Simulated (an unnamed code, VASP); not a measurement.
# SnSeS in two plane-wave programs, part 3 of 3

Aim: how closely do two programs agree when they are given the same cell, functional and k mesh? The cell is taken from a series of runs on this material, whose earlier steps may have relaxed, scaled, displaced or heated it; both programs get it as it stands.

VASP 6.6.1 and the unnamed code.

So far: Starting point; the unnamed code: zone-centre phonons, PBEsol, pair 1; VASP: zone-centre phonons, PBEsol, pair 1; Comparison.

## (5) the unnamed code: zone-centre phonons, PBEsol, pair 2

Level of this step: the unnamed code beside VASP: Kohn-Sham DFT, plane waves, PBEsol (unnamed code).

Second derivatives magnify differences that forces hide, and they need a tight electronic threshold.

The cell is taken from a series of runs on this material, whose earlier steps may have relaxed, scaled, displaced or heated it; both programs get it as it stands.

The input, input.yaml:

```yaml
crystal:
  lattice:
    - [3.6872868947, 0.0, 0.0]
    - [-1.8436434473, 3.225539517, 0.0]
    - [0.0, 0.0, 30.0]
  atoms:
    - { symbol: Sn, position: [-0.000133831, -0.000267662, 0.3339263959] }
    - { symbol: S, position: [0.3330741111, 0.6661482221, 0.3825848216] }
    - { symbol: Se, position: [0.66705972, 0.3341194399, 0.2801554494] }
  periodic: [true, true, false]
kpoints:
  mp_grid: { grid: [9, 9, 1] }
hamiltonian:
  xc: pbesol
  pseudopotentials: { kind: paw, paw: { folder: soft_1 }, xc_functional: pbe }
scf:
  occupations: { method: fixed }
output:
  eigenvalues: true
phonons:
  method: dfpt
```

Started as:

```sh
dft run input.yaml --threads 8 --pin off --max-ram 16384MiB --backend cpu --events-out ev --progress --plain --runs-dir out
```

Numbers of over 12 decimals in the logs are rounded to 6 here.

The program printed:

```text
[...]
Crystal: 3 atoms, lattice volume = 356.805 Å³
Basis set: ecut = 420 eV, 6997 PW (Γ), exchange–correlation on 50×50×432 points (8 copies of the dense FFT grid, shifted against one another)
Bands: 22, of which v1, the nominal top of the filled ones, is band 18 counted from 1 (17 counted from 0)
Symmetry: 2 space group operations
k-points: 25 of 81 (time reversal used)
[...]
k-point 2: bands = [... 14 lower, -8.0171, -7.8245, -7.1900, -6.2362, -3.9130, -1.8931, -0.6197, -0.3929]
  k-point 24: bands = [... 14 lower, -9.5912, -8.4313, -7.5488, -6.7674, -3.9710, -1.2183, -0.5043, 0.0001]
[...]
ASR residual: 2.438e-4 → 0.000e0 eV/Å²; symmetrization residual: 1.629e-5 eV/Å²
  ASR residual per site (eV/Å²): 2.44e-4 8.65e-5 1.43e-4
  Γ frequencies (cm⁻¹): 0.00 0.00 0.00 133.63 134.56 187.11 191.48 223.81 328.31
[...]
[key lines of the parts left out:]
SCF converged after 12 iterations
Free energy (F): -12260.020352 eV
Fermi energy:    -6.070508 eV
```

Run time: 33 s. Hardware: 8 threads of Arm Neoverse V2, shared host; peak memory 1.4 GiB.

## (6) VASP: zone-centre phonons, PBEsol, pair 2

The same cell, functional and mesh now go to VASP, with its own data sets.

The input, INCAR:

```
SYSTEM = SnSeS
PREC = Accurate
ENCUT = 500
EDIFF = 1E-08
NELM = 120
ISMEAR = 0
SIGMA = 0.01
LREAL = .FALSE.
ALGO = Normal
GGA = PS
NBANDS = 19
LORBIT = 11
LWAVE = .FALSE.
LCHARG = .FALSE.
ISIF = 2
IBRION = 8
LASPH = .TRUE.
GGA_COMPAT = .FALSE.
EFERMI = MIDGAP
NELMDL = -8
KPAR = 2
```

The input, POSCAR:

```
SnSeS
1.0
    3.6872868947      0.0000000000      0.0000000000
   -1.8436434473      3.2255395170      0.0000000000
    0.0000000000      0.0000000000     30.0000000000
Sn S Se
1 1 1
Direct
    0.9998661690      0.9997323380      0.3339263959
    0.3330741110      0.6661482221      0.3825848216
    0.6670597200      0.3341194399      0.2801554494
```

The input, KPOINTS:

```
Automatic mesh
0
Gamma
9 9 1
0 0 0
```

The projector-augmented-wave data sets are Sn_d, S and Se (PBE family, release 64).

Started as:

```sh
mpirun -np 2 vasp_std
```

The program printed:

```text
[banner, memory and clock lines left out]
running    2 mpi-ranks, on    1 nodes
[...]
[... a notice as in an earlier step ...]

 LDA part: xc-table for (Slater+PW92), standard interpolation
 POSCAR, INCAR and KPOINTS ok, starting setup
[...]
entering main loop
       N       E                     dE             d eps       ncg     rms          rms(c)
DAV:   1     0.177483985390E+03    0.17748E+03   -0.10405E+04  1142   0.100E+03
DAV:   2     0.776516762061E+01   -0.16972E+03   -0.16553E+03  1270   0.220E+02
DAV:   3    -0.133537907759E+02   -0.21119E+02   -0.20957E+02  1221   0.904E+01
DAV:   4    -0.139150503788E+02   -0.56126E+00   -0.56056E+00  1330   0.178E+01
[...]
DAV:  28    -0.135403125462E+02   -0.53537E-07    0.30393E-10  1099   0.580E-05    0.242E-05
DAV:  29    -0.135403125757E+02   -0.29586E-07    0.35240E-10   973   0.447E-05    0.949E-06
DAV:  30    -0.135403125791E+02   -0.33860E-08    0.49894E-10   909   0.170E-05
   1 F= -.13540313E+02 E0= -.13540313E+02  d E =0.000000E+00
[...]
RMM:   7    -0.783106054950E-01   -0.41871E-05   -0.14401E-07  1927   0.150E-03    0.352E-04
RMM:   8    -0.783111333881E-01   -0.52789E-06   -0.18080E-07  1977   0.491E-04    0.711E-05
RMM:   9    -0.783111345326E-01   -0.11446E-08    0.15367E-08  2023   0.183E-04    0.157E-05
 first order change of Fermi-energy   0.50005E+00
 force on displaced ion       3 direction 2 :  -0.000  -3.466   0.061
 Linear response progress:
  Degree of freedom:   9/  9
       N       E                     dE             d eps       ncg     rms          rms(c)
RMM:   1    -0.118829210614E+00   -0.11883E+00    0.54891E-02  2153   0.156E+00
RMM:   2    -0.117003136441E+00    0.18261E-02   -0.24626E-03  1718   0.261E-01    0.108E-01
RMM:   3    -0.116744399644E+00    0.25874E-03   -0.33123E-04  1854   0.999E-02    0.482E-02
RMM:   4    -0.116686073696E+00    0.58326E-04   -0.58075E-05  1927   0.438E-02    0.276E-02
[...]
RMM:  17    -0.116668533526E+00   -0.22223E-07   -0.24954E-09  1907   0.299E-05    0.365E-06
RMM:  18    -0.116668543788E+00   -0.10262E-07   -0.15398E-08  1907   0.228E-05    0.184E-06
RMM:  19    -0.116668541681E+00    0.21067E-08    0.16902E-08  1923   0.122E-05    0.119E-06
 first order change of Fermi-energy  -0.15234E+01
 force on displaced ion       3 direction 3 :   0.000   0.068  -9.970
 Linear response finished
```

Parts of OUTCAR (step 6):

```text
  Total        0.5474693      0.1433372      0.0238222      0.0000000      0.0007060      0.0000000
  in kB        2.4583281      0.6436340      0.1069702      0.0000000      0.0031703      0.0000000
  external PRESSURE =       1.0696441 kB  Pullay stress =       0.0000000 kB

 POSITION                                       TOTAL-FORCE (eV/Angst)
 -----------------------------------------------------------------------------------
      1.84364      3.22468     10.01779        -0.000000     -0.000853      0.011230
     -0.00000      2.14869     11.47754         0.000000      0.000634      0.008075
      1.84364      1.07772      8.40466         0.000000      0.000218     -0.019306
 -----------------------------------------------------------------------------------
    total drift:                               -0.000000     -0.000086      0.000688

[... 1 part as in an earlier step ...]

[... 1 further part left out ...]
```

## (7) Differences

What differs besides the data sets and the points named for the pairs above, as far as they apply: the data sets hold 36 valence electrons in the unnamed code (on its PAW soft_1 files) and 26 in VASP. Total energies have different zeros and are not compared.

Both answers:

| quantity | unnamed code | VASP | difference |
| --- | --- | --- | --- |
| optical mode 1 (cm⁻¹) | 133.6 | 133.9 | -0.18 % |
| optical mode 2 (cm⁻¹) | 134.6 | 134.8 | -0.21 % |
| optical mode 3 (cm⁻¹) | 187.1 | 185.6 | +0.82 % |
| optical mode 4 (cm⁻¹) | 191.5 | 190.1 | +0.72 % |
| optical mode 5 (cm⁻¹) | 223.8 | 224.4 | -0.27 % |
| optical mode 6 (cm⁻¹) | 328.3 | 328.8 | -0.14 % |

Modes are paired by rising frequency, not by their patterns, so a pair may set unlike modes beside each other; they are those without the splitting of longitudinal modes. Where the cell holds vacuum, a pressure given here is an average over it and none of the material.

## (8) the unnamed code: zone-centre phonons, PBEsol, pair 3

Second derivatives magnify differences that forces hide, and they need a tight electronic threshold.

The cell is taken from a series of runs on this material, whose earlier steps may have relaxed, scaled, displaced or heated it; both programs get it as it stands.

input.yaml, the sections that differ from step 5:

```yaml
crystal:
  lattice:
    - [3.7245322168, 0.0, 0.0]
    - [-1.8622661084, 3.1932841218, 0.0]
    - [0.0, 0.0, 30.0]
  atoms:
    - { symbol: Sn, position: [0.000125183, 0.0002503659, 0.3339264317] }
    - { symbol: S, position: [0.3336111472, 0.6672222945, 0.3825847271] }
    - { symbol: Se, position: [0.6662636698, 0.3325273396, 0.2801555081] }
  periodic: [true, true, false]
# kpoints, hamiltonian, scf, output, phonons: as in step 5
```

Started as:

```sh
dft run input.yaml --threads 8 --pin off --max-ram 16384MiB --backend cpu --events-out ev --progress --plain --runs-dir out
```

The program printed:

```text
[...]
Crystal: 3 atoms, lattice volume = 356.805 Å³
Basis set: ecut = 420 eV, 7009 PW (Γ), exchange–correlation on 50×50×432 points (8 copies of the dense FFT grid, shifted against one another)
Bands: 22, of which v1, the nominal top of the filled ones, is band 18 counted from 1 (17 counted from 0)
Symmetry: 2 space group operations
k-points: 25 of 81 (time reversal used)
[...]
k-point 2: bands = [... 14 lower, -7.9765, -7.9148, -7.2046, -6.3122, -3.9582, -1.9620, -0.5568, -0.4719]
  k-point 24: bands = [... 14 lower, -9.5694, -8.4708, -7.5546, -6.7527, -3.9045, -1.1997, -0.4453, 0.0946]
[...]
ASR residual: 2.396e-4 → 0.000e0 eV/Å²; symmetrization residual: 9.957e-6 eV/Å²
  ASR residual per site (eV/Å²): 2.40e-4 1.01e-4 1.35e-4
  Γ frequencies (cm⁻¹): 0.00 0.00 0.00 133.61 134.58 187.14 191.46 223.82 328.31
[...]
[key lines of the parts left out:]
SCF converged after 12 iterations
Free energy (F): -12260.020368 eV
Fermi energy:    -6.072044 eV
```

The job ended after 32 s (8 threads of Arm Neoverse V2, shared host; peak memory 1.4 GiB).

## (9) VASP: zone-centre phonons, PBEsol, pair 3

The same cell, functional and mesh now go to VASP, with its own data sets.

INCAR is that of step 6.

The input, POSCAR:

```
SnSeS
1.0
    3.7245322168      0.0000000000      0.0000000000
   -1.8622661084      3.1932841218      0.0000000000
    0.0000000000      0.0000000000     30.0000000000
Sn S Se
1 1 1
Direct
    0.0001251830      0.0002503659      0.3339264317
    0.3336111473      0.6672222945      0.3825847271
    0.6662636698      0.3325273396      0.2801555081
```

KPOINTS is that of step 6.

Started as:

```sh
mpirun -np 2 vasp_std
```

The program printed:

```text
[... set-up lines as in an earlier step ...]
 entering main loop
       N       E                     dE             d eps       ncg     rms          rms(c)
DAV:   1     0.178865164455E+03    0.17887E+03   -0.10382E+04  1150   0.998E+02
DAV:   2     0.829447744510E+01   -0.17057E+03   -0.16608E+03  1268   0.219E+02
DAV:   3    -0.132928149713E+02   -0.21587E+02   -0.21459E+02  1218   0.908E+01
DAV:   4    -0.139143596525E+02   -0.62154E+00   -0.62055E+00  1348   0.185E+01
[...]
DAV:  28    -0.135403277234E+02   -0.45372E-07    0.35055E-10  1095   0.548E-05    0.244E-05
DAV:  29    -0.135403277551E+02   -0.31711E-07    0.32908E-10   967   0.454E-05    0.101E-05
DAV:  30    -0.135403277585E+02   -0.33915E-08    0.50719E-10   920   0.187E-05
   1 F= -.13540328E+02 E0= -.13540328E+02  d E =0.000000E+00
 Linear response reoptimize wavefunctions to high precision
DAV:   1    -0.135403277601E+02   -0.16003E-08    0.50375E-10   954   0.152E-05
DAV:   2    -0.135403277600E+02    0.43656E-10    0.50686E-10   773   0.565E-06
 Linear response DOF=           9
 Linear response progress:
[...]
RMM:  10    -0.781001817156E-01    0.92265E-07    0.26096E-08  2097   0.605E-05    0.627E-06
RMM:  11    -0.781002214363E-01   -0.39721E-07   -0.55826E-08  1994   0.259E-05    0.397E-06
RMM:  12    -0.781002195606E-01    0.18757E-08   -0.16984E-08  2126   0.105E-05    0.141E-06
 first order change of Fermi-energy  -0.40685E+00
 force on displaced ion       3 direction 2 :   0.000  -3.526  -0.069
 Linear response progress:
  Degree of freedom:   9/  9
       N       E                     dE             d eps       ncg     rms          rms(c)
RMM:   1    -0.118842950779E+00   -0.11884E+00    0.54773E-02  2152   0.155E+00
RMM:   2    -0.117001670635E+00    0.18413E-02   -0.25020E-03  1720   0.262E-01    0.108E-01
RMM:   3    -0.116743009104E+00    0.25866E-03   -0.33087E-04  1856   0.998E-02    0.482E-02
RMM:   4    -0.116684588236E+00    0.58421E-04   -0.57968E-05  1930   0.437E-02    0.277E-02
[...]
RMM:  13    -0.116667041950E+00   -0.40032E-06   -0.50900E-07  2008   0.268E-04    0.408E-05
RMM:  14    -0.116667014973E+00    0.26977E-07    0.93812E-08  1925   0.803E-05    0.375E-05
RMM:  15    -0.116667007754E+00    0.72188E-08    0.33903E-09  1924   0.102E-04    0.682E-06
 first order change of Fermi-energy  -0.15288E+01
 force on displaced ion       3 direction 3 :  -0.000  -0.062  -9.970
 Linear response finished
```

OUTCAR, selected parts (step 9):

```text
  Total        0.1484025      0.5422763      0.0238846      0.0000000     -0.0006307      0.0000000
  in kB        0.6663790      2.4350094      0.1072502      0.0000000     -0.0028321      0.0000000
  external PRESSURE =       1.0695462 kB  Pullay stress =       0.0000000 kB

 POSITION                                       TOTAL-FORCE (eV/Angst)
 -----------------------------------------------------------------------------------
      0.00000      0.00080     10.01779        -0.000000      0.000930      0.011235
      0.00000      2.13063     11.47754         0.000000     -0.000664      0.008108
      1.86227      1.06185      8.40467        -0.000000     -0.000266     -0.019344
 -----------------------------------------------------------------------------------
    total drift:                               -0.000000      0.000072      0.000618

[... 1 part as in an earlier step ...]

[... 1 further part left out ...]
```

## (10) Comparison

What differs besides the data sets and the points named for the pairs above, as far as they apply: the data sets hold 36 valence electrons in the unnamed code (on its PAW soft_1 files) and 26 in VASP. Total energies have different zeros and are not compared.

The two programs side by side:

| quantity | unnamed code | VASP | difference |
| --- | --- | --- | --- |
| optical mode 1 (cm⁻¹) | 133.6 | 133.8 | -0.12 % |
| optical mode 2 (cm⁻¹) | 134.6 | 134.9 | -0.21 % |
| optical mode 3 (cm⁻¹) | 187.1 | 185.5 | +0.89 % |
| optical mode 4 (cm⁻¹) | 191.5 | 190.1 | +0.70 % |
| optical mode 5 (cm⁻¹) | 223.8 | 224.4 | -0.26 % |
| optical mode 6 (cm⁻¹) | 328.3 | 328.8 | -0.13 % |

Modes are paired by rising frequency, not by their patterns, so a pair may set unlike modes beside each other; they are those without the splitting of longitudinal modes. Where the cell holds vacuum, a pressure given here is an average over it and none of the material.

## (11) Summary of results

```json
{
  "r.m.s. difference of the optical zone-centre modes, each program's sorted by frequency (zone-centre phonons, PBEsol, pair 1)": "0.84 cm⁻¹",
  "difference in optical mode 3 (zone-centre phonons, PBEsol, pair 1)": "+0.8 %",
  "r.m.s. difference of the optical zone-centre modes, each program's sorted by frequency (zone-centre phonons, PBEsol, pair 2)": "0.90 cm⁻¹",
  "difference in optical mode 3 (zone-centre phonons, PBEsol, pair 2)": "+0.8 %",
  "r.m.s. difference of the optical zone-centre modes, each program's sorted by frequency (zone-centre phonons, PBEsol, pair 3)": "0.92 cm⁻¹",
  "difference in optical mode 3 (zone-centre phonons, PBEsol, pair 3)": "+0.9 %"
}
```

The r.m.s. difference of the optical zone-centre modes, each program's sorted by frequency is 0.84 cm⁻¹ (zone-centre phonons, PBEsol, pair 1). The data sets hold unlike numbers of valence electrons (36 in the unnamed code and 26 in VASP), so part of the differences may come from the potentials. Among the rows given in per cent, the largest difference of the zone-centre phonons, PBEsol, pair 1 pair is in optical mode 3, +0.8 %. Among the rows given in per cent, the largest difference of the zone-centre phonons, PBEsol, pair 2 pair is in optical mode 3, +0.8 %. Among the rows given in per cent, the largest difference of the zone-centre phonons, PBEsol, pair 3 pair is in optical mode 3, +0.9 %. How closely two codes agree says nothing of how well the functional describes the real material.

[Lines on the potential files, build, host, timing and source positions are cut from VASP's logs without a mark.]

[Logs are printed without paths, hosts, clocks, repeated set-up lines and the standing remarks that a program may print on its own settings, such as how far it seeks lower states.]

[Hosts, paths, dates, database ids (printed as entryN), source tags and the programs' standing remarks are cut or masked in the printed files.]

[VASP runs that did not converge can be left out without a line of their own.]
